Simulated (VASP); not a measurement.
**PbS (Galena): the band gap, functional by functional**

How does the band gap of PbS (Galena) depend on the functional? The starting structure is a measured crystal structure from the Crystallography Open Database. Cell and atoms stay as given. Meshes and data sets differ where the inputs say so.

Main program and level: VASP 6.6.1; Kohn-Sham DFT with plane waves and PAW; 9 levels of theory, named at each step.

The database entry behind the starting cell differs from later determinations by our own check (about 0.1 % short), so it need not match the best structure at ambient conditions.

## 1. Set-up

It takes space group Fm-3m (No. 225, cubic). Conventional cell: a = 5.931 Å, b = 5.931 Å, c = 5.931 Å, α = 90.00°, β = 90.00°, γ = 90.00°. Nearest to Pb lie 6 S at 2.97 Å. Nearest to S lie 6 Pb at 2.97 Å. Farther neighbours and most contacts between anions are not listed.

## 2. Bands with LDA

LDA, the lowest rung, knows the local density alone.

INCAR

```
SYSTEM = PbS
PREC = Accurate
ENCUT = 350
EDIFF = 1E-06
NELM = 100
ISMEAR = 0
SIGMA = 0.03
LREAL = .FALSE.
ALGO = Normal
GGA = CA
NBANDS = 22
LORBIT = 11
LWAVE = .FALSE.
LCHARG = .FALSE.
KPAR = 4
LASPH = .TRUE.
```

POSCAR

```
PbS
1.0
    0.0000000000      2.9657500000      2.9657500000
    2.9657500000      0.0000000000      2.9657500000
    2.9657500000      2.9657500000      0.0000000000
Pb S
1 1
Direct
    0.0000000000      0.0000000000      0.0000000000
    0.5000000000      0.5000000000      0.5000000000
```

KPOINTS

```
Automatic mesh
0
Gamma
6 6 6
0 0 0
```

KPOINTS_OPT

```
Line mode
10
Line-mode
Reciprocal
  0.00000000   0.00000000   0.00000000 GAMMA
  0.50000000   0.00000000   0.50000000 X

  0.50000000   0.00000000   0.50000000 X
  0.50000000   0.25000000   0.75000000 W

  0.50000000   0.25000000   0.75000000 W
  0.37500000   0.37500000   0.75000000 K

  0.37500000   0.37500000   0.75000000 K
  0.00000000   0.00000000   0.00000000 GAMMA

  0.00000000   0.00000000   0.00000000 GAMMA
  0.50000000   0.50000000   0.50000000 L

  0.50000000   0.50000000   0.50000000 L
  0.62500000   0.25000000   0.62500000 U

  0.62500000   0.25000000   0.62500000 U
  0.50000000   0.25000000   0.75000000 W

  0.50000000   0.25000000   0.75000000 W
  0.50000000   0.50000000   0.50000000 L

  0.50000000   0.50000000   0.50000000 L
  0.37500000   0.37500000   0.75000000 K

  0.62500000   0.25000000   0.62500000 U
  0.50000000   0.00000000   0.50000000 X
```

PAW data sets: Pb_d and S (LDA family, release 64).

Started as:

```console
$ mpirun -np 4 vasp_std
```

The program printed:

```text
[banner, memory and clock lines left out]
running    4 mpi-ranks, on    1 nodes
 distrk:  each k-point on    1 cores,    4 groups
 distr:  one band on    1 cores,    1 groups

 POSCAR found type information on POSCAR PbS
 POSCAR found :  2 types and       2 ions
 LDA part: xc-table for (Slater(with rela. corr.)+CA(PZ))
 , standard interpolation
 POSCAR, INCAR and KPOINTS ok, starting setup
 FFT: planning ... GRIDC
 FFT: planning ... GRID_SOFT
 FFT: planning ... GRID
 WAVECAR not read
 entering main loop
       N       E                     dE             d eps       ncg     rms          rms(c)
DAV:   1     0.155010497687E+03    0.15501E+03   -0.73520E+03   718   0.693E+02
DAV:   2     0.206172589909E+01   -0.15295E+03   -0.14351E+03   758   0.243E+02
DAV:   3    -0.101084452234E+02   -0.12170E+02   -0.12065E+02   888   0.742E+01
DAV:   4    -0.104234245256E+02   -0.31498E+00   -0.31480E+00   832   0.122E+01
DAV:   5    -0.104351296115E+02   -0.11705E-01   -0.11705E-01  1014   0.239E+00    0.444E+00
DAV:   6    -0.999328847581E+01    0.44184E+00   -0.10304E+00  1108   0.592E+00    0.313E+00
DAV:   7    -0.998655018380E+01    0.67383E-02   -0.97994E-02   882   0.125E+00    0.175E+00
DAV:   8    -0.998267461891E+01    0.38756E-02   -0.11164E-02   818   0.799E-01    0.214E-01
DAV:   9    -0.998220820299E+01    0.46642E-03   -0.22832E-03  1038   0.297E-01    0.866E-02
DAV:  10    -0.998224000140E+01   -0.31798E-04   -0.16623E-04   818   0.586E-02    0.805E-02
DAV:  11    -0.998223189933E+01    0.81021E-05   -0.24638E-05   904   0.386E-02    0.934E-03
DAV:  12    -0.998223190509E+01   -0.57619E-08   -0.41455E-07   544   0.668E-03
   1 F= -.99822319E+01 E0= -.99822319E+01  d E =-.369229E-08
 Start KPOINTS_OPT (optional k-point list driver)
k-point batch [1-16\100]
       N       E                     dE             ncg
DAV:   1     0.661825211619E+03   -0.58759E+04      736
DAV:   2    -0.166525219393E+04   -0.23271E+04      754
DAV:   3    -0.182570886265E+04   -0.16046E+03      882
DAV:   4    -0.182939425923E+04   -0.36854E+01      840
DAV:   5    -0.182954032520E+04   -0.14607E+00     1032
DAV:   6    -0.182954451473E+04   -0.41895E-02      916
DAV:   7    -0.182954462327E+04   -0.10854E-03     1026
DAV:   8    -0.182954462504E+04   -0.17633E-05      754
DAV:   9    -0.182954462511E+04   -0.74164E-07      642
[...]
k-point batch [97-100\100]
       N       E                     dE             ncg
DAV:   1     0.690900337494E+04   -0.21181E+04      184
DAV:   2     0.634704133283E+04   -0.56196E+03      188
DAV:   3     0.630471204826E+04   -0.42329E+02      220
DAV:   4     0.630372764940E+04   -0.98440E+00      214
DAV:   5     0.630369129525E+04   -0.36354E-01      254
DAV:   6     0.630368995913E+04   -0.13361E-02      230
DAV:   7     0.630368995235E+04   -0.67841E-05      258
DAV:   8     0.630368995225E+04   -0.10209E-06      190
```

Elapsed: 17 s, on 4 MPI ranks of Intel Xeon Platinum 8488C (Sapphire Rapids), shared host; peak memory 0.55 GiB; 50 s of CPU time.

Lines that name or quote the potential files are left out of all logs, and their timing lines are given in words.

Parts of OUTCAR (step 2):

```text
ion  position               nearest neighbor table
   1  0.000  0.000  0.000-   2 2.97   2 2.97   2 2.97   2 2.97   2 2.97   2 2.97
   2  0.500  0.500  0.500-   1 2.97   1 2.97   1 2.97   1 2.97   1 2.97   1 2.97

  LATTYP: Found a face centered cubic cell.
 ALAT       =     5.9315000000

 Subroutine GETGRP returns: Found 48 space group operations
 (whereof 48 operations were pure point group operations)

The static configuration has the point symmetry O_h .

 Found     16 irreducible k-points:

   k-points           NKPTS =     16   k-points in BZ     NKDIM =     16   number of bands    NBANDS=     22

   dimension x,y,z NGX =    28 NGY =   28 NGZ =   28
   dimension x,y,z NGXF=    56 NGYF=   56 NGZF=   56

   ENCUT  =  350.0 eV  25.72 Ry    5.07 a.u.   6.40  6.40  6.40*2*pi/ulx,y,z

   NELECT =      20.0000    total number of electrons

 k-points in reciprocal lattice and weights: Automatic mesh
   0.00000000  0.00000000  0.00000000       0.005
   0.16666667  0.00000000  0.00000000       0.037
   0.33333333  0.00000000  0.00000000       0.037
   0.50000000  0.00000000  0.00000000       0.019
   0.16666667  0.16666667  0.00000000       0.028
   0.33333333  0.16666667  0.00000000       0.111
   0.50000000  0.16666667  0.00000000       0.111
  -0.33333333  0.16666667  0.00000000       0.111
  -0.16666667  0.16666667  0.00000000       0.056
[...]
-0.33333333  0.33333333  0.16666667       0.111
  -0.33333333  0.50000000  0.16666667       0.056

 average (electrostatic) potential at core
       1 -91.6546       2 -86.0871

 E-fermi :   5.6996

 k-point     1 :       0.0000    0.0000    0.0000
  band No.  band energies     occupation
    ...
      6      -7.9771      2.00000
      7      -0.4873      2.00000
      8       3.4318      2.00000
      9       3.4318      2.00000
     10       3.4318      2.00000
     11      10.6664      0.00000
     12      10.6664      0.00000
     13      10.6664      0.00000
     14      12.2425      0.00000
     15      12.2425      0.00000
    ...

 k-point     2 :       0.1667    0.0000    0.0000
  band No.  band energies     occupation
    ...
      6      -7.7379      2.00000
      7      -1.2354      2.00000
      8       3.5072      2.00000
      9       3.5072      2.00000
     10       3.9684      2.00000
     11       8.8784      0.00000
     12       9.4889      0.00000
     13       9.4889      0.00000
     14      12.1334      0.00000
     15      12.8498      0.00000
    ...

 k-point     3 :       0.3333    0.0000    0.0000
  band No.  band energies     occupation
    ...
      6      -7.1260      2.00000
      7      -2.5927      2.00000
      8       3.7036      2.00000
      9       3.7036      2.00000
     10       4.8317      2.00000
     11       6.9484      0.00000
     12       8.0302      0.00000
     13       8.0302      0.00000
     14      12.8082      0.00000
     15      14.2659      0.00000
    ...

  Total       -0.9285535     -0.9285535     -0.9285535      0.0000000      0.0000000      0.0000000
  in kB      -28.5156920    -28.5156920    -28.5156920      0.0000000      0.0000000      0.0000000
  external PRESSURE =     -28.5156920 kB  Pullay stress =       0.0000000 kB

  energy-cutoff  :      350.00
  volume of cell :       52.17
      direct lattice vectors                 reciprocal lattice vectors
     0.000000000  2.965750000  2.965750000    -0.168591419  0.168591419  0.168591419
     2.965750000  0.000000000  2.965750000     0.168591419 -0.168591419  0.168591419
     2.965750000  2.965750000  0.000000000     0.168591419  0.168591419 -0.168591419

 POSITION                                       TOTAL-FORCE (eV/Angst)
 -----------------------------------------------------------------------------------
      0.00000      0.00000      0.00000         0.000000     -0.000000     -0.000000
      2.96575      2.96575      2.96575        -0.000000      0.000000      0.000000
 -----------------------------------------------------------------------------------
    total drift:                                0.000000      0.000000      0.000000

  FREE ENERGIE OF THE ION-ELECTRON SYSTEM (eV)
  ---------------------------------------------------
  free  energy   TOTEN  =        -9.9822319051 eV

  energy  without entropy=       -9.9822319014  energy(sigma->0) =       -9.98223190

 total charge
# of ion       s       p       d       tot
------------------------------------------
    1        1.481   0.527   9.839  11.847
    2        1.352   2.311   0.000   3.662
--------------------------------------------------
tot          2.833   2.837   9.839  15.510

[... 3 further parts left out ...]
```

Spin-orbit coupling is off here; with elements this heavy it can split and shift levels by tenths of an eV, and by up to about 1 eV where a band edge is a 6p state. At this level the cell is under a tension of 2.9 GPa, so at these settings it is away from equilibrium.

LDA gives a direct gap of 0.208 eV.

## 3. Bands with PBE

PBE, the usual starting point, adds the gradient of the density.

Edit INCAR of step 2 so:

```diff
@@ -9,3 +9,3 @@
 ALGO = Normal
-GGA = CA
+GGA = PE
 NBANDS = 22
```

POSCAR is that of step 2.

KPOINTS is that of step 2.

KPOINTS_OPT is that of step 2.

PAW data sets: Pb_d and S (PBE family, release 64).

Started as:

```console
$ mpirun -np 4 vasp_std
```

The program printed:

```text
[banner, memory and clock lines left out]
running    4 mpi-ranks, on    1 nodes
[...]
LDA part: xc-table for (Slater+PW92), standard interpolation
 POSCAR, INCAR and KPOINTS ok, starting setup
[...]
entering main loop
       N       E                     dE             d eps       ncg     rms          rms(c)
DAV:   1     0.156702604673E+03    0.15670E+03   -0.73620E+03   718   0.695E+02
DAV:   2     0.341166567235E+01   -0.15329E+03   -0.14382E+03   758   0.244E+02
DAV:   3    -0.890593861535E+01   -0.12318E+02   -0.12212E+02   888   0.747E+01
DAV:   4    -0.922498327275E+01   -0.31904E+00   -0.31887E+00   834   0.123E+01
[...]
DAV:  10    -0.875552741813E+01   -0.18873E-03   -0.39944E-04   776   0.917E-02    0.802E-02
DAV:  11    -0.875554017475E+01   -0.12757E-04   -0.65041E-05   862   0.698E-02    0.291E-02
DAV:  12    -0.875554088237E+01   -0.70762E-06   -0.26736E-06   882   0.967E-03
   1 F= -.87555409E+01 E0= -.87555409E+01  d E =-.296866E-15
 Start KPOINTS_OPT (optional k-point list driver)
k-point batch [1-16\100]
       N       E                     dE             ncg
DAV:   1     0.734091042358E+03   -0.58036E+04      736
DAV:   2    -0.159649757529E+04   -0.23306E+04      754
DAV:   3    -0.175870448594E+04   -0.16221E+03      882
DAV:   4    -0.176243604777E+04   -0.37316E+01      838
DAV:   5    -0.176258737960E+04   -0.15133E+00     1046
DAV:   6    -0.176259165977E+04   -0.42802E-02      914
DAV:   7    -0.176259176700E+04   -0.10723E-03     1034
DAV:   8    -0.176259177116E+04   -0.41526E-05      752
DAV:   9    -0.176259177124E+04   -0.82154E-07      610
[...]
k-point batch [97-100\100]
       N       E                     dE             ncg
DAV:   1     0.692731088846E+04   -0.20998E+04      184
DAV:   2     0.636453159230E+04   -0.56278E+03      188
DAV:   3     0.632175585619E+04   -0.42776E+02      220
DAV:   4     0.632076056860E+04   -0.99529E+00      222
DAV:   5     0.632072631590E+04   -0.34253E-01      254
DAV:   6     0.632072508510E+04   -0.12308E-02      230
DAV:   7     0.632072507871E+04   -0.63848E-05      252
DAV:   8     0.632072507863E+04   -0.79804E-07      196
```

Run time: 18 s. Hardware: 4 MPI ranks; peak memory 0.61 GiB; 53 s of CPU time.

From OUTCAR (step 3):

```text
  Total        0.6027912      0.6027912      0.6027912     -0.0000000     -0.0000000      0.0000000
  in kB       18.5115955     18.5115955     18.5115955     -0.0000000     -0.0000000      0.0000000
  external PRESSURE =      18.5115955 kB  Pullay stress =       0.0000000 kB

 POSITION                                       TOTAL-FORCE (eV/Angst)
 -----------------------------------------------------------------------------------
      0.00000      0.00000      0.00000         0.000000      0.000000      0.000000
      2.96575      2.96575      2.96575        -0.000000     -0.000000     -0.000000
 -----------------------------------------------------------------------------------
    total drift:                                0.000000      0.000000      0.000000

  FREE ENERGIE OF THE ION-ELECTRON SYSTEM (eV)
  ---------------------------------------------------
  free  energy   TOTEN  =        -8.7555408824 eV

  energy  without entropy=       -8.7555408824  energy(sigma->0) =       -8.75554088

[... 2 parts as in an earlier step ...]

[... 1 further part left out ...]
[key lines of the parts left out:]
E-fermi :   6.0284
```

PBE gives a direct gap of 0.365 eV. The least gap is +0.157 eV from that of LDA.

## 4. Bands with r2SCAN

r2SCAN adds the kinetic-energy density, costs more than a GGA and is run with LASPH.

Edit INCAR of step 3 so:

```diff
@@ -9,3 +9,4 @@
 ALGO = Normal
-GGA = PE
+METAGGA = R2SCAN
+LASPH = .TRUE.
 NBANDS = 22
@@ -15,2 +16 @@
 KPAR = 4
-LASPH = .TRUE.
```

POSCAR is that of step 3.

KPOINTS is that of step 3.

KPOINTS_OPT is that of step 3.

Started as:

```console
$ mpirun -np 4 vasp_std
```

The program printed:

```text
[banner, memory and clock lines left out]
running    4 mpi-ranks, on    1 nodes
[...]
|                                                                             |
|               ----> ADVICE to this user running VASP <----                  |
|                                                                             |
|     You enforced a specific xc type in the INCAR file but a different       |
|     [... a line on the potential file left out ...]
|     I HOPE YOU KNOW WHAT YOU ARE DOING!                                     |
|                                                                             |

 LDA part: xc-table for (None), standard interpolation
 POSCAR, INCAR and KPOINTS ok, starting setup
[...]
entering main loop
       N       E                     dE             d eps       ncg     rms          rms(c)
DAV:   1     0.990342245905E+02    0.99034E+02   -0.74944E+03   718   0.709E+02
DAV:   2    -0.578629820046E+02   -0.15690E+03   -0.14709E+03   758   0.249E+02
[...]
DAV:  14    -0.656067260395E+02    0.11434E-06   -0.51789E-07   502   0.568E-03
   1 F= -.65606726E+02 E0= -.65606726E+02  d E =-.125632E-27
 Start KPOINTS_OPT (optional k-point list driver)
k-point batch [1-16\100]
       N       E                     dE             ncg
DAV:   1     0.640158334922E+03   -0.58975E+04      736
DAV:   2    -0.176969408006E+04   -0.24099E+04      754
DAV:   3    -0.193696471687E+04   -0.16727E+03      876
DAV:   4    -0.194077572795E+04   -0.38110E+01      838
DAV:   5    -0.194093560005E+04   -0.15987E+00     1040
DAV:   6    -0.194094072169E+04   -0.51216E-02      902
DAV:   7    -0.194094084108E+04   -0.11939E-03     1036
DAV:   8    -0.194094084289E+04   -0.18075E-05      744
DAV:   9    -0.194094084298E+04   -0.92838E-07      586
[...]
k-point batch [97-100\100]
       N       E                     dE             ncg
DAV:   1     0.690300254235E+04   -0.21241E+04      184
DAV:   2     0.632131111471E+04   -0.58169E+03      188
DAV:   3     0.627680504990E+04   -0.44506E+02      220
DAV:   4     0.627576632688E+04   -0.10387E+01      222
DAV:   5     0.627572900207E+04   -0.37325E-01      240
DAV:   6     0.627572719812E+04   -0.18040E-02      240
DAV:   7     0.627572718869E+04   -0.94217E-05      244
DAV:   8     0.627572718851E+04   -0.18170E-06      214
```

Elapsed: 49 s, on 4 MPI ranks; peak memory 0.63 GiB; 2.9 min of CPU time.

OUTCAR, selected parts (step 4):

```text
  Total        0.3284657      0.3284657      0.3284657     -0.0000000      0.0000000     -0.0000000
  in kB       10.0871144     10.0871144     10.0871144     -0.0000000      0.0000000     -0.0000000
  external PRESSURE =      10.0871144 kB  Pullay stress =       0.0000000 kB

 POSITION                                       TOTAL-FORCE (eV/Angst)
 -----------------------------------------------------------------------------------
      0.00000      0.00000      0.00000         0.000000      0.000000     -0.000000
      2.96575      2.96575      2.96575        -0.000000     -0.000000      0.000000
 -----------------------------------------------------------------------------------
    total drift:                                0.000000      0.000000      0.000000

  FREE ENERGIE OF THE ION-ELECTRON SYSTEM (eV)
  ---------------------------------------------------
  free  energy   TOTEN  =       -65.6067260395 eV

  energy  without entropy=      -65.6067260395  energy(sigma->0) =      -65.60672604

[... 2 parts as in an earlier step ...]

[... 1 further part left out ...]
[key lines of the parts left out:]
E-fermi :   5.9340
```

r2SCAN gives a direct gap of 0.621 eV. The least gap is +0.413 eV from that of LDA.

(Part 1 of 3 ends here.)

[Lines on the potential files, build, host, timing and source positions are cut from VASP's logs without a mark.]

[Logs are printed without paths, hosts, clocks, repeated set-up lines and the standing remarks that a program may print on its own settings, such as how far it seeks lower states.]

[Hosts, paths, dates, database ids (printed as entryN), source tags and the programs' standing remarks are cut or masked in the printed files.]
